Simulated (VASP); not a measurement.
# KLuSe2 (CuAu-ordered zincblende type (invented)) (P-4m2) in VASP: single point with PBEsol

Aim: the single point of KLuSe2 (CuAu-ordered zincblende type (invented)) with PBEsol.

Program: VASP 6.6.1. These are calculated values, not measurements. Logs are shortened: lines on timing, memory, paths and dates and some standing lists are left out, and cuts for length are marked.

## 1. The cell of the first run

Symmetry: P-4m2, No. 115, tetragonal system. The conventional cell has a = 4.344 Å, b = 4.344 Å, c = 7.674 Å, α = 90.00°, β = 90.00°, γ = 90.00°. Within 4.2 Å of K (site symmetry -4m2) lie 4 Se at 3.17 Å. Lu (site symmetry -4m2) has 4 Se at 2.66 Å within 3.5 Å. Within 3.5 Å of Se (site symmetry 2mm) lie 2 Lu at 2.66 Å and 2 K at 3.17 Å.

## 2. Single point, PBEsol

The input, INCAR:

```
SYSTEM = KLuSe2
  PREC = Accurate
  ENCUT = 520
  EDIFF = 1E-7
  ISMEAR = 0
  SIGMA = 0.01
  LREAL = .False.
  LASPH = .True.
  NELM = 80
  ALGO = Normal
  ISIF = 2
  LWAVE = .False.
  LCHARG = .False.
  GGA = PS
  NBANDS = 31
```

The input, KPOINTS:

```
regular mesh
0
Gamma
  6 6 4
  0 0 0
```

The input, POSCAR:

```
KLuSe2
1.0
    4.3440003347      0.0000000000      0.0000000000
    0.0000000000      4.3440003347      0.0000000000
    0.0000000000      0.0000000000      7.6735894782
K Lu Se
1 1 2
Direct
    0.0000000000      0.0000000000      0.0000000000
    0.5000000000      0.5000000000      0.5000000000
    0.0000000000      0.5000000000      0.3008267610
    0.5000000000      0.0000000000      0.6991732390
```

Potentials or basis: VASP PAW PBE potentials, release 64 (K_sv, Lu, Se).

The run is started by

```sh
$ cat potpaw_PBE.64/K_sv/POTCAR potpaw_PBE.64/Lu/POTCAR potpaw_PBE.64/Se/POTCAR > POTCAR
$ mpirun -np 1 vasp_std > vasp.out
```

OUTCAR:

```text
SYSTEM = KLuSe2
   PREC = Accurate
   ENCUT = 520
   EDIFF = 1E-7
   ISMEAR = 0
   LREAL = .False.
   LASPH = .True.
   NELM = 80
   ISIF = 2
   GGA = PS

 ion  position               nearest neighbor table
   1  0.000  0.000  0.000-   3 3.17   4 3.17   3 3.17   4 3.17
   2  0.500  0.500  0.500-   3 2.66   4 2.66   4 2.66   3 2.66
   3  0.000  0.500  0.301-   2 2.66   2 2.66   1 3.17   1 3.17
   4  0.500  0.000  0.699-   2 2.66   2 2.66   1 3.17   1 3.17

  LATTYP: Found a simple tetragonal cell.
 ALAT       =     4.3440003347
 C/A-ratio  =     1.7664799464

  Lattice vectors:

 A1 = (   4.3440003347,   0.0000000000,   0.0000000000)
 A2 = (   0.0000000000,   4.3440003347,   0.0000000000)
 A3 = (   0.0000000000,   0.0000000000,   7.6735894782)

Analysis of symmetry for initial positions (statically):
=====================================================================
 Subroutine PRICEL returns:
 Original cell was already a primitive cell.

 Routine SETGRP: Setting up the symmetry group for a
 simple tetragonal supercell.

 Subroutine GETGRP returns: Found  8 space group operations
 (whereof  8 operations were pure point group operations)
 out of a pool of 16 trial point group operations.

The static configuration has the point symmetry D_2d.

Analysis of symmetry for dynamics (positions and initial velocities):
=====================================================================
 Subroutine PRICEL returns:
 Original cell was already a primitive cell.

 Routine SETGRP: Setting up the symmetry group for a
 simple tetragonal supercell.

 Subroutine GETGRP returns: Found  8 space group operations
 (whereof  8 operations were pure point group operations)
 out of a pool of 16 trial point group operations.

The dynamic configuration has the point symmetry D_2d.

 Subroutine INISYM returns: Found  8 space group operations
 (whereof  8 operations are pure point group operations),
 and found     1 'primitive' translations

----------------------------------------------------------------------------------------

                                     Primitive cell

  volume of cell :     144.8032

  direct lattice vectors                    reciprocal lattice vectors
     4.344000335  0.000000000  0.000000000     0.230202561  0.000000000  0.000000000
     0.000000000  4.344000335  0.000000000     0.000000000  0.230202561  0.000000000
     0.000000000  0.000000000  7.673589478     0.000000000  0.000000000  0.130317109

  length of vectors
     4.344000335  4.344000335  7.673589478     0.230202561  0.230202561  0.130317109

  position of ions in fractional coordinates (direct lattice)
     0.000000000  0.000000000  0.000000000
     0.500000000  0.500000000  0.500000000
     0.000000000  0.500000000  0.300826761
     0.500000000  0.000000000  0.699173239

  ion indices of the primitive-cell ions
   primitive index   ion index
                 1           1
                 2           2
                 3           3
                 4           4

----------------------------------------------------------------------------------------

 KPOINTS: regular mesh

Automatic generation of k-mesh.
 Grid dimensions read from file:
 generate k-points for:    6    6    4

 Generating k-lattice:

  Cartesian coordinates                     Fractional coordinates (reciprocal lattice)
     0.038367093  0.000000000  0.000000000     0.166666667  0.000000000  0.000000000
     0.000000000  0.038367093  0.000000000     0.000000000  0.166666667  0.000000000
     0.000000000  0.000000000  0.032579277     0.000000000  0.000000000  0.250000000

  Length of vectors
     0.038367093  0.038367093  0.032579277

  Shift w.r.t. Gamma in fractional coordinates (k-lattice)
     0.000000000  0.000000000  0.000000000

 Subroutine IBZKPT returns following result:
 ===========================================

 Found     30 irreducible k-points:

 Following reciprocal coordinates:
            Coordinates               Weight
  0.000000  0.000000  0.000000      1.000000
  0.166667  0.000000  0.000000      4.000000
  0.333333  0.000000  0.000000      4.000000
  0.500000  0.000000  0.000000      2.000000
  0.166667  0.166667  0.000000      4.000000
  0.333333  0.166667  0.000000      8.000000
[... 16 lines left out ...]
  0.333333  0.000000  0.500000      4.000000
  0.500000  0.000000  0.500000      2.000000
 [... further k-points ...]
   k-points           NKPTS =     30   k-points in BZ     NKDIM =     30   number of bands    NBANDS=     31
   number of dos      NEDOS =    301   number of ions     NIONS =      4
   total plane-waves  NPLWV =  61440
   dimension x,y,z NGX =    32 NGY =   32 NGZ =   60
   dimension x,y,z NGXF=    64 NGYF=   64 NGZF=  120
   ions per type =               1   1   2
   NGX,Y,Z   is equivalent  to a cutoff of  12.25, 12.25, 13.00 a.u.
   NGXF,Y,Z  is equivalent  to a cutoff of  24.49, 24.49, 26.00 a.u.
 SYSTEM =  KLuSe2
   PREC   = accura    normal or accurate (medium, high low for compatibility)
   ISTART =      0    job   : 0-new  1-cont  2-samecut
   ICHARG =      2    charge: 1-file 2-atom 10-const
   ISPIN  =      1    spin polarized calculation?
   LNONCOLLINEAR =      F non collinear calculations
   LSORBIT =      F    spin-orbit coupling
   LASPH  =      T    aspherical Exc in radial PAW
   ENCUT  =  520.0 eV  38.22 Ry    6.18 a.u.   8.08  8.08 14.27*2*pi/ulx,y,z
   NELM   =     80;   NELMIN=  2; NELMDL= -5     # of ELM steps
   EDIFF  = 0.1E-06   stopping-criterion for ELM
   LREAL  =      F    real-space projection
   EDIFFG = 0.1E-05   stopping-criterion for IOM
   NSW    =      0    number of steps for IOM
   IBRION =     -1    ionic relax: 0-MD 1-quasi-New 2-CG
   NFREE  =      0    steps in history (QN), initial steepest desc. (CG)
   ISIF   =      2    stress and relaxation
   ISYM   =      2    0-nonsym 1-usesym 2-fastsym
   POTIM  = 0.5000    time-step for ionic-motion
   TEBEG  =    0.0;   TEEND  =   0.0 temperature during run
   PSTRESS=    0.0 pullay stress
   NELECT =      46.0000    total number of electrons
   NUPDOWN=      -1.0000    fix difference up-down
   EMIN   =  10.00;   EMAX   =-10.00  energy-range for DOS
   EFERMI =   0.00;   METHOD = LEGACY
   ISMEAR =     0;   SIGMA  =   0.01  broadening in eV -4-tet -1-fermi 0-gaus
   EFERMI_NEDOS =   21; number of points for ismear=-14 and -15
   IALGO  =     38    algorithm
   IMIX   =      4    mixing-type and parameters
     AMIX     =   0.40;   BMIX     =  1.00
     AMIX_MAG =   1.60;   BMIX_MAG =  1.00
  volume/ion in A,a.u.               =      36.20       244.30
  Fermi-wavevector in a.u.,A,eV,Ry     =   1.117038  2.110896 16.977000  1.247774
  Thomas-Fermi vector in A             =   2.253657
   LORBIT       =      0    0 simple, 1 ext, 2 COOP (PROOUT), +10 PAW based schemes
   GGA     = PS    functional components
   LHFCALC =     F    Hartree Fock is set to
   AEXX    =    0.0000 exact exchange contribution
   IVDW    =     0    specifies the selected vdW correction
   LEPSILON=     F    determine dielectric tensor
   LRPA    =     F    only Hartree local field effects (RPA)
 non-spin polarized calculation
 Gauss-broadening in eV      SIGMA  =   0.01
  energy-cutoff  :      520.00
  volume of cell :      144.80
 maximum number of plane-waves:      3940
   NGX = 17   NGY = 17   NGZ = 29

 number of electron      46.0000027 magnetization

 Free energy of the ion-electron system (eV)
  ---------------------------------------------------
  ext. energy  EPLUGINS =         0.00000000
  ---------------------------------------------------
  free energy    TOTEN  =       -19.36840934 eV

  energy without entropy =      -19.36840934  energy(sigma->0) =      -19.36840934

 E-fermi :  -0.3657     XC(G=0):  -7.8761

 val. band max:       -0.4092548473   @ k =   0.0000   0.0000   0.0000
 cond. band min:       2.0414551917   @ k =   0.0000   0.0000   0.0000
 fundamental gap:      2.4507100390
 Fermi energy:        -0.3656619509

 k-point     1 :       0.0000    0.0000    0.0000
  band No.  band energies     occupation
      1     -55.5238      2.00000
      2     -29.4503      2.00000
      3     -26.2803      2.00000
      4     -26.1910      2.00000
      5     -26.1910      2.00000
      6     -13.1013      2.00000
[... 23 lines left out ...]
     30       5.9679      0.00000
     31       6.2237      0.00000

 k-point     2 :       0.1667    0.0000    0.0000
  band No.  band energies     occupation
      1     -55.5237      2.00000
      2     -29.4492      2.00000
      3     -26.2789      2.00000
      4     -26.2009      2.00000
      5     -26.1906      2.00000
      6     -13.1035      2.00000
[... 23 lines left out ...]
     30       6.0061      0.00000
     31       6.5728      0.00000

 k-point     3 :       0.3333    0.0000    0.0000
  band No.  band energies     occupation
      1     -55.5235      2.00000
      2     -29.4470      2.00000
      3     -26.2756      2.00000
      4     -26.2208      2.00000
      5     -26.1896      2.00000
      6     -13.1488      2.00000
[... 23 lines left out ...]
     30       5.7097      0.00000
     31       6.4100      0.00000

 k-point     4 :       0.5000    0.0000    0.0000
  band No.  band energies     occupation
      1     -55.5234      2.00000
      2     -29.4459      2.00000
      3     -26.2735      2.00000
      4     -26.2312      2.00000
      5     -26.1891      2.00000
      6     -13.1772      2.00000
[... 23 lines left out ...]
     30       5.1759      0.00000
     31       6.1734      0.00000

 k-point     5 :       0.1667    0.1667    0.0000
  band No.  band energies     occupation
      1     -55.5236      2.00000
      2     -29.4481      2.00000
      3     -26.2774      2.00000
      4     -26.2007      2.00000
      5     -26.2000      2.00000
      6     -13.1020      2.00000
[... 23 lines left out ...]
     30       6.2571      0.00000
     31       6.6729      0.00000
[... 542 lines left out ...]
     30       6.2153      0.00000
     31       6.2153      0.00000

 k-point    22 :       0.1667    0.0000    0.5000
  band No.  band energies     occupation
      1     -55.5237      2.00000
      2     -29.4492      2.00000
      3     -26.2789      2.00000
      4     -26.2009      2.00000
      5     -26.1905      2.00000
      6     -13.1194      2.00000
[... 23 lines left out ...]
     30       6.0324      0.00000
     31       6.0505      0.00000

 k-point    23 :       0.3333    0.0000    0.5000
  band No.  band energies     occupation
      1     -55.5235      2.00000
      2     -29.4470      2.00000
      3     -26.2756      2.00000
      4     -26.2209      2.00000
      5     -26.1896      2.00000
      6     -13.1495      2.00000
[... 23 lines left out ...]
     30       5.5536      0.00000
     31       5.9809      0.00000

 k-point    24 :       0.5000    0.0000    0.5000
  band No.  band energies     occupation
      1     -55.5234      2.00000
      2     -29.4459      2.00000
      3     -26.2735      2.00000
      4     -26.2312      2.00000
      5     -26.1891      2.00000
      6     -13.1754      2.00000
[... 23 lines left out ...]
     30       5.2317      0.00000
     31       5.9224      0.00000

 [... further k-points ...]

------------------------ aborting loop because EDIFF is reached ----------------------------------------

  FORCE on cell =-STRESS in cart. coord.  units (eV):
  Direction    XX          YY          ZZ          XY          YZ          ZX
  --------------------------------------------------------------------------------------
  -------------------------------------------------------------------------------------
  Total        0.1167529      0.1167529      0.1374477      0.0000000      0.0000000     -0.0000000
  in kB        1.2918136      1.2918136      1.5207919      0.0000000      0.0000000     -0.0000000
  external PRESSURE =       1.3681397 kB  Pullay stress =       0.0000000 kB

 VOLUME and BASIS-vectors are now :
 -----------------------------------------------------------------------------
  energy-cutoff  :      520.00
  volume of cell :      144.80
      direct lattice vectors                 reciprocal lattice vectors
     4.344000335  0.000000000  0.000000000     0.230202561  0.000000000  0.000000000
     0.000000000  4.344000335  0.000000000     0.000000000  0.230202561  0.000000000
     0.000000000  0.000000000  7.673589478     0.000000000  0.000000000  0.130317109

 POSITION                                       TOTAL-FORCE (eV/Angst)
 -----------------------------------------------------------------------------------
      0.00000      0.00000      0.00000        -0.000000      0.000000      0.000000
      2.17200      2.17200      3.83679         0.000000     -0.000000      0.000000
      0.00000      2.17200      2.30842         0.000000      0.000000     -0.024424
      2.17200      0.00000      5.36517         0.000000      0.000000      0.024424
 -----------------------------------------------------------------------------------
    total drift:                                0.000000      0.000000     -0.000000

  FREE ENERGIE OF THE ION-ELECTRON SYSTEM (eV)
  ---------------------------------------------------
  free  energy   TOTEN  =       -19.3684093394 eV

  energy  without entropy=      -19.3684093394  energy(sigma->0) =      -19.36840934
```

Wall time 1.8 min (1 thread of Intel Xeon Platinum 8259CL at 2.50GHz (Skylake/Cascade Lake), shared host); peak memory 0.33 GiB.

Results:

```
Free energy            : -19.3684 eV
Pressure               : 0.1 GPa
Largest force          : 0.024 eV/Å
Band gap on the k mesh : 2.45 eV, direct
```

Forces in eV/Å, atoms in the order of the input:
```
K    0.000  0.000  0.000
Lu   0.000  0.000  0.000
Se   0.000  0.000 -0.024
Se   0.000  0.000  0.024
```

Levels at points of the mesh, in eV from the valence-band top:
| k point | band 19 | band 20 | band 21 | band 22 | band 23 | band 24 | band 25 | band 26 | band 27 | band 28 |
| --- | --- | --- | --- | --- | --- | --- | --- | --- | --- | --- |
| (0.00, 0.00, 0.00) | -1.23 | -1.20 | -1.20 | 0.00 | 0.00 | 2.45 | 3.51 | 3.59 | 4.43 | 5.61 |
| (0.50, 0.00, 0.00) | -1.47 | -1.39 | -1.05 | -0.82 | -0.09 | 3.94 | 4.30 | 4.45 | 4.57 | 5.40 |
| (0.50, 0.50, 0.00) | -1.82 | -1.20 | -0.67 | -0.67 | -0.31 | 2.77 | 2.77 | 3.98 | 4.38 | 4.87 |
| (0.00, 0.00, 0.50) | -1.64 | -1.18 | -1.18 | -0.02 | -0.02 | 2.96 | 3.56 | 4.24 | 4.43 | 4.54 |
| (0.50, 0.00, 0.50) | -1.63 | -1.34 | -1.06 | -0.58 | -0.10 | 4.01 | 4.34 | 4.52 | 4.55 | 4.88 |
| (0.50, 0.50, 0.50) | -1.64 | -1.33 | -0.67 | -0.67 | -0.62 | 2.77 | 2.77 | 4.18 | 4.39 | 4.81 |

Caveat: the PAW data sets were made with another functional, which shifts forces and pressure a little; spin-orbit coupling is left out, which moves the levels of the heavy elements. A k mesh can miss the band edges.
